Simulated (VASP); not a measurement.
# CoGe (R-3m) in VASP: a series of runs, part 2 of 2

VASP 6.6.1.

## 3. Single point, r2SCAN, collinear spin, ferromagnetic start

Contents of POSCAR:

```
CoGe
1.0
   -1.4863319303     -1.4863319303     -3.4596403232
   -1.4863319303     -3.4596403232     -1.4863319303
   -3.4596403232     -1.4863319303     -1.4863319303
Co Ge
1 1
Direct
    0.0000000000      0.0000000000      0.0000000000
    0.5000000000      0.5000000000      0.5000000000
```

Contents of INCAR.step1:

```
ALGO     = Normal         # electronic algorithm
EDIFF    = 1E-4           # SCF threshold, eV
ENCUT    = 520            # plane-wave cutoff, eV
GGA      = PE             # functional
ISMEAR   = 0              # smearing method
ISPIN    = 2              # spin polarisation
KPAR     = 4            
LASPH    = True           # aspherical terms in the spheres
LCHARG   = False          # write CHGCAR
LMAXMIX  = 4              # l up to which the mixer works
LREAL    = False          # projectors in reciprocal space
LWAVE    = True           # write WAVECAR
MAGMOM   = 1.31 -0.01     # initial moments
NBANDS   = 22             # bands
NELM     = 150            # most SCF steps
NUPDOWN  = 1.12           # fixed moment
PREC     = Accurate       # precision mode
SIGMA    = 0.1            # smearing width, eV
```

Contents of INCAR.step2:

```
ALGO     = Normal         # electronic algorithm
EDIFF    = 1E-6           # SCF threshold, eV
ENCUT    = 520            # plane-wave cutoff, eV
ISIF     = 2              # what is computed and relaxed
ISMEAR   = 0              # smearing method
ISPIN    = 2              # spin polarisation
ISTART   = 1            
KPAR     = 4            
LASPH    = True           # aspherical terms in the spheres
LCHARG   = True           # write CHGCAR
LMAXMIX  = 4              # l up to which the mixer works
LMIXTAU  = True         
LORBIT   = 11             # projections on sites
LREAL    = False          # projectors in reciprocal space
LVHAR    = True         
LWAVE    = False          # write WAVECAR
MAGMOM   = 1.31 -0.01     # initial moments
METAGGA  = R2SCAN         # meta-GGA
NBANDS   = 22             # bands
NELM     = 150            # most SCF steps
NUPDOWN  = 1.12           # fixed moment
PREC     = Accurate       # precision mode
SIGMA    = 0.1            # smearing width, eV
```

Contents of KPOINTS:

```
k-points
0
Gamma
  18 18 18
```

Potentials or basis: VASP PAW PBE potentials, release 64 (Co, Ge_d).

Run with:

```bash
$ cat potpaw_PBE.64/Co/POTCAR potpaw_PBE.64/Ge_d/POTCAR > POTCAR
$ cp INCAR.step1 INCAR
$ mpirun -np 4 vasp_std > vasp.out
$ cp INCAR.step2 INCAR
$ mpirun -np 4 vasp_std > vasp.out
```

OUTCAR:

```text
EDIFF = 1E-6
   ENCUT = 520
   ISIF = 2
   ISMEAR = 0
   ISPIN = 2
   ISTART = 1
   LASPH = True
   LORBIT = 11
   LREAL = False
   METAGGA = R2SCAN
   NELM = 150
   NUPDOWN = 1.12
   PREC = Accurate

 ion  position               nearest neighbor table
   1  0.000  0.000  0.000-   2 2.46   2 2.46   2 2.46   2 2.46   2 2.46   2 2.46
   2  0.500  0.500  0.500-   1 2.46   1 2.46   1 2.46   1 2.46   1 2.46   1 2.46

  LATTYP: Found a trigonal (rhomboedric) cell.
 ALAT       =     4.0481448072
 COS(alpha) =     0.7623828146

  Lattice vectors:

 A1 = (  -1.4863319303,  -1.4863319303,  -3.4596403232)
 A2 = (  -1.4863319303,  -3.4596403232,  -1.4863319303)
 A3 = (  -3.4596403232,  -1.4863319303,  -1.4863319303)

Analysis of symmetry for initial positions (statically):
=====================================================================
 Subroutine PRICEL returns:
 Original cell was already a primitive cell.

 Routine SETGRP: Setting up the symmetry group for a
 trigonal (rhombohedral) supercell.

 Subroutine GETGRP returns: Found 12 space group operations
 (whereof 12 operations were pure point group operations)
 out of a pool of 12 trial point group operations.

The static configuration has the point symmetry D_3d.

Analysis of symmetry for dynamics (positions and initial velocities):
=====================================================================
 Subroutine PRICEL returns:
 Original cell was already a primitive cell.

 Routine SETGRP: Setting up the symmetry group for a
 trigonal (rhombohedral) supercell.

 Subroutine GETGRP returns: Found 12 space group operations
 (whereof 12 operations were pure point group operations)
 out of a pool of 12 trial point group operations.

The dynamic configuration has the point symmetry D_3d.

Analysis of structural, dynamic, and magnetic symmetry:
=====================================================================
 Subroutine PRICEL returns:
 Original cell was already a primitive cell.

 Routine SETGRP: Setting up the symmetry group for a
 trigonal (rhombohedral) supercell.

 Subroutine GETGRP returns: Found 12 space group operations
 (whereof 12 operations were pure point group operations)
 out of a pool of 12 trial point group operations.

The overall configuration has the point symmetry D_3d.

 Subroutine INISYM returns: Found 12 space group operations
 (whereof 12 operations are pure point group operations),
 and found     1 'primitive' translations

----------------------------------------------------------------------------------------

                                     Primitive cell

  volume of cell :      25.0470

  direct lattice vectors                    reciprocal lattice vectors
    -1.486331930 -1.486331930 -3.459640323     0.117099292  0.117099292 -0.389663869
    -1.486331930 -3.459640323 -1.486331930     0.117099292 -0.389663869  0.117099292
    -3.459640323 -1.486331930 -1.486331930    -0.389663869  0.117099292  0.117099292

  length of vectors
     4.048144807  4.048144807  4.048144807     0.423393929  0.423393929  0.423393929

  position of ions in fractional coordinates (direct lattice)
     0.000000000  0.000000000  0.000000000
     0.500000000  0.500000000  0.500000000

[... 68 lines left out ...]
   ISTART =      1    job   : 0-new  1-cont  2-samecut
   ICHARG =      0    charge: 1-file 2-atom 10-const
   ISPIN  =      2    spin polarized calculation?
   LNONCOLLINEAR =      F non collinear calculations
   LSORBIT =      F    spin-orbit coupling
   LASPH  =      T    aspherical Exc in radial PAW
   ENCUT  =  520.0 eV  38.22 Ry    6.18 a.u.   7.53  7.53  7.53*2*pi/ulx,y,z
   NELM   =    150;   NELMIN=  2; NELMDL=  0     # of ELM steps
   EDIFF  = 0.1E-05   stopping-criterion for ELM
   LREAL  =      F    real-space projection
   EDIFFG = 0.1E-04   stopping-criterion for IOM
   NSW    =      0    number of steps for IOM
   IBRION =     -1    ionic relax: 0-MD 1-quasi-New 2-CG
   NFREE  =      0    steps in history (QN), initial steepest desc. (CG)
   ISIF   =      2    stress and relaxation
   ISYM   =      2    0-nonsym 1-usesym 2-fastsym
   POTIM  = 0.5000    time-step for ionic-motion
   TEBEG  =    0.0;   TEEND  =   0.0 temperature during run
   PSTRESS=    0.0 pullay stress
   NELECT =      23.0000    total number of electrons
   NUPDOWN=       1.1200    fix difference up-down
   EMIN   =  10.00;   EMAX   =-10.00  energy-range for DOS
   EFERMI =   0.00;   METHOD = LEGACY
   ISMEAR =     0;   SIGMA  =   0.10  broadening in eV -4-tet -1-fermi 0-gaus
   EFERMI_NEDOS =   21; number of points for ismear=-14 and -15
   IALGO  =     38    algorithm
   IMIX   =      4    mixing-type and parameters
     AMIX     =   0.40;   BMIX     =  1.00
     AMIX_MAG =   1.60;   BMIX_MAG =  1.00
  volume/ion in A,a.u.               =      12.52        84.51
  Fermi-wavevector in a.u.,A,eV,Ry     =   1.591226  3.006982 34.449966  2.532001
  Thomas-Fermi vector in A             =   2.689799
   LORBIT       =     11    0 simple, 1 ext, 2 COOP (PROOUT), +10 PAW based schemes
   METAGGA = R2SCAN    functional components
   LHFCALC =     F    Hartree Fock is set to
   AEXX    =    0.0000 exact exchange contribution
   IVDW    =     0    specifies the selected vdW correction
   LEPSILON=     F    determine dielectric tensor
   LRPA    =     F    only Hartree local field effects (RPA)
 spin polarized calculation
 Gauss-broadening in eV      SIGMA  =   0.10
  energy-cutoff  :      520.00
  volume of cell :       25.05
 maximum number of plane-waves:       692
   NGX = 15   NGY = 15   NGZ = 15

 number of electron      23.0000000 magnetization       1.1200000

 Free energy of the ion-electron system (eV)
  ---------------------------------------------------
  ext. energy  EPLUGINS =         0.00000000
  ---------------------------------------------------
  free energy    TOTEN  =       -26.77309848 eV

  energy without entropy =      -26.76582057  energy(sigma->0) =      -26.76945953

 E-fermi :   9.9729     XC(G=0): -14.3310

 val. band max:       10.1482876473   @ k =  -0.3889   0.3889   0.1111
 cond. band min:       9.9749286429   @ k =  -0.4444   0.2222   0.0556
 fundamental gap:     -0.1733590044
 Fermi energy:        10.1489185719

 spin component 1

 k-point     1 :       0.0000    0.0000    0.0000
  band No.  band energies     occupation
      1     -15.4590      1.00000
      2     -15.4590      1.00000
      3     -15.3713      1.00000
      4     -15.2804      1.00000
      5     -15.2804      1.00000
      6      -4.3779      1.00000
[... 589 lines left out ...]
     21      32.2999      0.00000
     22      35.7430      0.00000

 [... further k-points ...]

 spin component 2

 k-point     1 :       0.0000    0.0000    0.0000
  band No.  band energies     occupation
      1     -15.4537      1.00000
      2     -15.4537      1.00000
      3     -15.3764      1.00000
      4     -15.2779      1.00000
      5     -15.2779      1.00000
      6      -4.4500      1.00000
[... 589 lines left out ...]
     21      32.5408      0.00000
     22      35.8447      0.00000

 [... further k-points ...]

------------------------ aborting loop because EDIFF is reached ----------------------------------------

  FORCE on cell =-STRESS in cart. coord.  units (eV):
  Direction    XX          YY          ZZ          XY          YZ          ZX
  --------------------------------------------------------------------------------------
  -------------------------------------------------------------------------------------
  Total        0.4815377      0.4815377      0.4815377      0.0964978      0.0964978      0.0964978
  in kB       30.8023898     30.8023898     30.8023898      6.1726497      6.1726497      6.1726497
  external PRESSURE =      30.8023898 kB  Pullay stress =       0.0000000 kB

 VOLUME and BASIS-vectors are now :
 -----------------------------------------------------------------------------
  energy-cutoff  :      520.00
  volume of cell :       25.05
      direct lattice vectors                 reciprocal lattice vectors
    -1.486331930 -1.486331930 -3.459640323     0.117099292  0.117099292 -0.389663869
    -1.486331930 -3.459640323 -1.486331930     0.117099292 -0.389663869  0.117099292
    -3.459640323 -1.486331930 -1.486331930    -0.389663869  0.117099292  0.117099292

 POSITION                                       TOTAL-FORCE (eV/Angst)
 -----------------------------------------------------------------------------------
      0.00000      0.00000      0.00000        -0.000000      0.000000     -0.000000
     -3.21615     -3.21615     -3.21615         0.000000     -0.000000      0.000000
 -----------------------------------------------------------------------------------
    total drift:                               -0.000000     -0.000000     -0.000000

  FREE ENERGIE OF THE ION-ELECTRON SYSTEM (eV)
  ---------------------------------------------------
  free  energy   TOTEN  =       -26.7730984846 eV

  energy  without entropy=      -26.7658205737  energy(sigma->0) =      -26.76945953

 total charge

# of ion       s       p       d       tot
------------------------------------------
    1        0.422   0.501   7.426   8.348
    2        1.114   1.260  10.120  12.494
--------------------------------------------------
tot          1.536   1.760  17.546  20.843

 magnetization (x)

# of ion       s       p       d       tot
------------------------------------------
    1        0.008   0.006   1.165   1.179
    2        0.017  -0.027  -0.007  -0.017
--------------------------------------------------
tot          0.025  -0.020   1.158   1.162
```

Wall time 33 min (4 MPI ranks of AMD EPYC 9755, shared host); peak memory 0.57 GiB.

Results:

```
Free energy                                           : -26.7731 eV
Pressure                                              : 3.1 GPa
Net moment                                            : 1.12 μB per cell
Site moments                                          : Co +1.18; Ge -0.02 μB
Valence electrons inside the program's atomic spheres : Co 8.35; Ge 12.49
```

Stress tensor (GPa, compression positive):
```
3.08 0.62 0.62
0.62 3.08 0.62
0.62 0.62 3.08
```

Caveat: the cell stands under pressure; the PAW data sets were made with another functional, which shifts forces and pressure a little; the total moment is fixed, so each spin has its own Fermi level and the state may be an excited one.
